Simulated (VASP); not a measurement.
Calculation: LDA (Ceperley-Alder, Perdew-Zunger), VASP's LDA PAW potentials (set 64) (plane waves; VASP).

VASP ran on this input.

**KPOINTS**
```
kpoints
0
gamma
 10 10 10
0 0 0
```

### POSCAR
```
Re
1
    0.0000000000     1.9750000000     1.9750000000
    1.9750000000     0.0000000000     1.9750000000
    1.9750000000     1.9750000000     0.0000000000
Re
1
Direct
  0.0000000000   0.0000000000   0.0000000000
```

**INCAR**
```
# general
SYSTEM  = Re
PREC    = Accurate
ENCUT   = 300
LREAL   = .FALSE.
LASPH   = .TRUE.   # aspherical one-centre terms

# electronic loop
EDIFF   = 1E-6   # SCF stop (eV)
NELM    = 100   # most electronic steps
ALGO    = Normal   # blocked Davidson
LMAXMIX = 6   # l cut-off of mixed one-centre charges

# smearing
ISMEAR  = -1   # Fermi-Dirac
SIGMA   = 0.05   # width (eV)

# ions
ISIF    = 2

# output
LWAVE   = .FALSE.
LCHARG  = .FALSE.
```

POTCAR, in this order: Re (LDA.64 set). Program: vasp_std.

Q: What will the output report for the number of irreducible k-points (NKPTS), largest plane-wave count, number of space-group operations, FFT grid (NGX, NGY, NGZ)?

A: 
The number of irreducible k-points (NKPTS) is 47, the largest plane-wave count comes out as 194 and the number of space-group operations is 48. The FFT grid (NGX, NGY, NGZ) is 16 × 16 × 16.

The cell is face-centred cubic, whereas rhenium's stable form at ambient conditions is hexagonal close-packed. The structure comes from an Re entry of the Crystallography Open Database, whose conditions weren't checked. The cell was not relaxed at this level.
